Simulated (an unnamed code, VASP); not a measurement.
## LiSnBr3 in two plane-wave programs

One calculation is typed for both programs; each brings its own data sets. How far apart do they land? The cell is generated by rule, not measured, and may not be a known phase. The cell is taken from a series of runs on this material, whose earlier steps may have relaxed, scaled, displaced or heated it; both programs get it as it stands.

Main program and level: unnamed code; plane waves, with VASP 6.6.1 beside it; PBEsol.

The structure was built from a prototype and need not be the compound's stable phase.

## (1) Set-up

The structure is cubic, space group Pm-3m (No. 221). Conventional cell: a = 5.734 Å, b = 5.734 Å, c = 5.734 Å, α = 90.00°, β = 90.00°, γ = 90.00°. Nearest to Li lie 12 Br at 4.05 Å. Nearest to Sn lie 6 Br at 2.87 Å. Nearest to Br lie 2 Sn at 2.87 Å. Farther neighbours and most contacts between anions are not listed.

## (2) the unnamed code: relaxation of cell and atoms, PBEsol

The unnamed code runs on its PAW soft_1 files.

The relaxed volume is the usual yardstick between codes: in a stiff, nearly cubic crystal its relative difference is about their pressure difference at one cell divided by the bulk modulus.

Contents of input.yaml:

```yaml
crystal:
  lattice:
    - [5.7341523305, 0.0, 0.0]
    - [0.0, 5.7341523305, 0.0]
    - [0.0, 0.0, 5.7341523305]
  atoms:
    - { symbol: Li, position: [0.0, 0.0, 0.0] }
    - { symbol: Sn, position: [0.5, 0.5, 0.5] }
    - { symbol: Br, position: [0.5, 0.5, 0.0] }
    - { symbol: Br, position: [0.5, 0.0, 0.5] }
    - { symbol: Br, position: [0.0, 0.5, 0.5] }
kpoints:
  mp_grid: { grid: [6, 6, 6] }
hamiltonian:
  xc: pbesol
  pseudopotentials: { kind: paw, paw: { folder: soft_1 }, xc_functional: pbe }
scf:
  occupations: { method: gaussian, width: 0.01 }
output:
  forces: true
  stress: true
  eigenvalues: true
relax:
  adjacent_minimum: "off"
  f_tol: 0.005
  max_steps: 80
  cell: { stress_tol: 0.05 }
```

On the command line:

```
$ dft run input.yaml --threads 4 --pin off --max-ram 16384MiB --backend cpu --events-out ev --progress --plain --runs-dir out
```

Numbers of over 12 decimals in the logs are rounded to 6 here.

What it wrote:

```text
Engine: dft, aarch64-unknown-linux-gnu
Pseudopotentials: kind: paw
Pseudopotential: Li, paw, valence charge 3, recommended cutoff 420 eV (normal), soft_1/Li.paw
Pseudopotential: Sn, paw, valence charge 14, recommended cutoff 420 eV (normal), soft_1/Sn.paw
Pseudopotential: Br, paw, valence charge 7, recommended cutoff 420 eV (normal), soft_1/Br.paw
Functional definition: PBEsol
  exchange = pbesol_x
  correlation = pbesol_c
Crystal: 5 atoms, lattice volume = 188.542 Å³
Basis set: ecut = 420 eV, 3743 PW (Γ), exchange–correlation on 80×80×80 points (8 copies of the dense FFT grid, shifted against one another)
Bands: 24, of which v1, the nominal top of the filled ones, is band 19 counted from 1 (18 counted from 0)
Symmetry: 48 space group operations
Space group: Pm-3m (ITA 221), of the structure as read, at distance tolerance 5.7e-5 Å
k-points: 20 of 216
Non-local potential: Li, projectors of the file, l = 0: 3, l = 1: 2, l = 2: 1
Non-local potential: Sn, projectors of the file, l = 0: 2, l = 1: 2, l = 2: 2, l = 3: 1
Non-local potential: Br, projectors of the file, l = 0: 2, l = 1: 2, l = 2: 2
PAW form: soft (Blöchl's): semilocal exchange-correlation on the pseudo side does not see the compensation charge
PAW frozen core: Sn, regenerated for the run's functional, and the local potential with it (the file was generated under x = pbe(κ = 0.804, μ = 0.219515), c = pbe(β = 0.066725))
PAW frozen core: Br, regenerated for the run's functional, and the local potential with it (the file was generated under x = pbe(κ = 0.804, μ = 0.219515), c = pbe(β = 0.066725))
PAW one-centre angular grid: Li, 110 points (default); XC on 64 Gauss nodes
PAW one-centre angular grid: Sn, 590 points (default); XC on 64 Gauss nodes
PAW one-centre angular grid: Br, 110 points (default); XC on 64 Gauss nodes
Initial density: superposition of atomic densities (chi_scale 0.1, normalization cell), built separately for each of the 2 bonded fragments (scf.initial_density.interfragment_charge_transfer: auto; true builds it for the cell as a whole; a typed value also counts as a typed key of the start: scf.initial_density.chi_scale says what that changes, if anything)
Initial wavefunctions: pseudopotential atomic-orbital guess
Functional: x = pbesol(κ = 0.804, μ = 0.123457), c = pbesol(β = 0.046)
SCF iter   1: F=—  HF=-14366.958421 eV  |F-HF|=—  |Δ(HF+E_count)|=         —  Δρ=1.99e-2  dr2=1.99e0  ethr=3.10e-3  ⟨swp⟩=7.5  Hψ=2653  notcnv=0
preconditioner: auto → LDOS  [insulator: Δε(μ)=0.738 eV  Ē_g=6.666 eV  σ=0.010 eV  W_gap=0.56  n_scr=26 (ndim 8)  ℏωp=12.1 eV  f_vac=0.018  D(μ)=1.57/eV (n_scr^D=6)  ε∞_Penn≈4.3  β→1.0]
SCF iter   2: F=—  HF=-14366.157385 eV  |F-HF|=—  |Δ(HF+E_count)|=   8.01e-1  Δρ=1.16e-2  dr2=2.08e-1  ethr=3.10e-3  ⟨swp⟩=3.0  Hψ=1158  notcnv=0  defer=19
preconditioner: auto → Resta (q_TF=auto, 2.089 Å⁻¹)  ε∞=4.5  [insulator: Δε(μ)=0.018 eV  Ē_g=6.436 eV  σ=0.010 eV  W_gap=0.78  n_scr=26 (ndim 8)  ℏωp=12.1 eV  f_vac=0.225  D(μ)=0.74/eV (n_scr^D=0)  ε∞_Penn≈4.5  β→0.5]
SCF iter   3: F=—  HF=-14366.083688 eV  |F-HF|=—  |Δ(HF+E_count)|=   7.37e-2  Δρ=2.42e-3  dr2=1.39e-2  ethr=5.47e-4  ⟨swp⟩=2.9  Hψ=1115  notcnv=0  defer=18
SCF iter   4: F=—  HF=-14366.085906 eV  |F-HF|=—  |Δ(HF+E_count)|=   2.22e-3  Δρ=7.83e-4  dr2=1.38e-3  ethr=3.66e-5  ⟨swp⟩=2.4  Hψ=741  notcnv=0  defer=18
SCF iter   5: F=—  HF=-14366.086965 eV  |F-HF|=—  |Δ(HF+E_count)|=   1.06e-3  Δρ=1.78e-4  dr2=1.06e-4  ethr=3.62e-6  ⟨swp⟩=2.0  Hψ=864  notcnv=0  defer=18
SCF iter   6: F=—  HF=-14366.087008 eV  |F-HF|=—  |Δ(HF+E_count)|=   4.32e-5  Δρ=5.03e-5  dr2=9.87e-6  ethr=2.79e-7  ⟨swp⟩=2.0  Hψ=882  notcnv=0  defer=18
SCF iter   7: F=—  HF=-14366.086983 eV  |F-HF|=—  |Δ(HF+E_count)|=   2.54e-5  Δρ=1.17e-5  dr2=6.92e-7  ethr=2.60e-8  ⟨swp⟩=2.4  Hψ=719  notcnv=0  defer=19
SCF iter   8: F=-14366.086984 eV  HF=-14366.086983 eV  |F-HF|=9.91e-8  |Δ(HF+E_count)|=   6.62e-7  Δρ=2.82e-6  dr2=2.64e-8  ethr=2.63e-10  ⟨swp⟩=12.4  Hψ=2707  notcnv=0
SCF 1 converged in 8 iterations: F = -14366.086984 eV  dr2 = 2.64e-8
  greatest PAW one-centre occupation: 0.999 electrons in one spin orbital (limit 2), on the Li atom at site 0 (counted from 0), in its partial waves of l = 0
relax step   1: F+E_penalty+E_count = -14366.08698357 eV  Δ(F+E_penalty+E_count) = +0.000e0 eV  max|allowed force component| = 1.441e-28 eV/Å  Δτ_max = 0.0000 Å  P = -0.252 GPa  Ω = 188.542 Å³  (8 SCF iters, dr2 threshold 1.00e-7 eV, accepted)
[...]
relax step   2: F+E_penalty+E_count = -14366.08864661 eV  Δ(F+E_penalty+E_count) = -1.663e-3 eV  max|allowed force component| = 6.853e-30 eV/Å  Δτ_max = 0.0000 Å  P = -0.072 GPa  Ω = 186.966 Å³  energy of the carried Pulay correction = +5.927e-5 eV  (5 SCF iters, dr2 threshold 1.59e-7 eV, accepted)
[...]
relax step   3: F+E_penalty+E_count = -14366.08880968 eV  Δ(F+E_penalty+E_count) = -1.631e-4 eV  max|allowed force component| = 2.046e-29 eV/Å  Δτ_max = 0.0000 Å  P = +0.001 GPa  Ω = 186.339 Å³  energy of the carried Pulay correction = +8.299e-5 eV  (5 SCF iters, dr2 threshold 1.31e-8 eV, accepted)
[...]
relax step   4: F+E_penalty+E_count = -14366.08872090 eV  Δ(F+E_penalty+E_count) = +8.878e-5 eV  max|allowed force component| = 7.008e-30 eV/Å  Δτ_max = 0.0000 Å  P = +0.001 GPa  Ω = 186.339 Å³  stress off target by 1.41e-3 GPa  SCF on the basis re-selected at this cell (its energy is not comparable with the rows above)  (5 SCF iters)
basis re-selected at this cell: Δ(F+E_penalty+E_count) = +8.878e-5 eV, ΔP = -0.000 GPa vs the last step (what re-selecting the basis moved, of the pressure what is left beyond the Pulay correction that the steps carried, after the strain that the cell walked since its last selection, with what the two solves' SCF thresholds leave and, on support functions, any second-order correction that the steps lacked; it is no m [...]
SCF converged after 5 iterations
Free energy (F): -14366.088721 eV
Harris-Foulkes:  -14366.088721 eV  (|F-HF|=1.82e-11)
Internal energy: -14366.088721 eV  (E = F + TS)
E sigma→0 (E₀):  -14366.088721 eV
Fermi energy:    3.879322 eV
--- Per-component energies (eV) ---
  E_band       = -362.023389
  E_kinetic    = 575.120738
  E_local      = -2872.172508  (includes V_loc(G=0)·N_el)
  E_nonlocal   = 283.481474
  E_hartree    = 1210.948022
  E_xc         = -717.137009
  E_vxc        = -417.219451  (∫ρ·V_xc dr)
  E_paw        = -11123.543572  (= ΣΔE_a)
  E_vpaw       = -353.130067  (= ΣTr[D̂ρ^β])
  E_aug_tail   = 0.000542  (compensation charges beyond the density's cutoff)
  E_ewald      = -1723.348060
  E_core_change = 0.561652  (= ΣΔE_core)
  E_smearing   = -0.000000  (= −TS)
  E_closure    = 0.000000  (closes the sum)
  Σ components = -14366.088721   (vs F -14366.088721, Δ=0.00e0)
--- Forces (eV/Å), atoms counted from 1 ---
  atom   1  Li    -0.00000000     0.00000000    -0.00000000
  atom   2  Sn     0.00000000     0.00000000     0.00000000
  atom   3  Br     0.00000000     0.00000000    -0.00000000
  atom   4  Br     0.00000000    -0.00000000     0.00000000
  atom   5  Br     0.00000000     0.00000000     0.00000000
  max |Σ_I F_I| component: 1.57e-29 eV/Å
--- Stress (GPa, compression-positive) ---
        0.001405       0.000000       0.000000
        0.000000       0.001405      -0.000000
        0.000000      -0.000000       0.001405
  P = ⅓ Tr σ = 0.0014 GPa (0.014 kbar)
--- Band table (eV; the first three rows and the last of 20) ---
  k-point 0: bands = [... 15 lower, 0.2933, 0.3337, 0.3337, 0.3337, 3.9637, 7.9577, 7.9577, 7.9828, ... 1 higher]
  k-point 1: bands = [... 15 lower, 0.2611, 0.3235, 0.3235, 0.3859, 4.1886, 7.1768, 7.6061, 7.6061, ... 1 higher]
  k-point 2: bands = [... 15 lower, 0.1988, 0.3307, 0.3307, 0.9031, 4.7527, 5.9794, 6.3855, 7.3598, ... 1 higher]
  k-point 19: bands = [... 15 lower, 0.8534, 0.8534, 0.8534, 3.8272, 3.9324, 3.9324, 3.9324, 4.7199, ... 1 higher]
--- Relaxed structure (3 steps of the walk, 3 accepted, 1 SCFs on fresh bases) ---
  F+E_penalty+E_count = -14366.08872090 eV   max|allowed force component| = 7.008e-30 eV/Å   (the final SCF, on the basis selected at the relaxed cell)
  cell:  # Å, volume = 186.3387 Å³
    - [5.711730, 0, 0.0]
    - [0, 5.711730, 0]
    - [0, 0, 5.711730]
  atoms:
    - { symbol: Li, position: [0, 0, 0] }
    - { symbol: Sn, position: [0.5, 0.5, 0.5] }
    - { symbol: Br, position: [0.5, 0.5, 0] }
    - { symbol: Br, position: [0.5, 0, 0.5] }
    - { symbol: Br, position: [0, 0.5, 0.5] }
```

Elapsed: 4.9 s, on 4 threads of Arm Neoverse V2, shared host; peak memory 0.51 GiB.

(Part 1 of 2 ends here.)

[Lines on the potential files, build, host, timing and source positions are cut from VASP's logs without a mark.]

[Logs are printed without paths, hosts, clocks, repeated set-up lines and the standing remarks that a program may print on its own settings, such as how far it seeks lower states.]

[Hosts, paths, dates, database ids (printed as entryN), source tags and the programs' standing remarks are cut or masked in the printed files.]

[VASP runs that did not converge can be left out without a line of their own.]
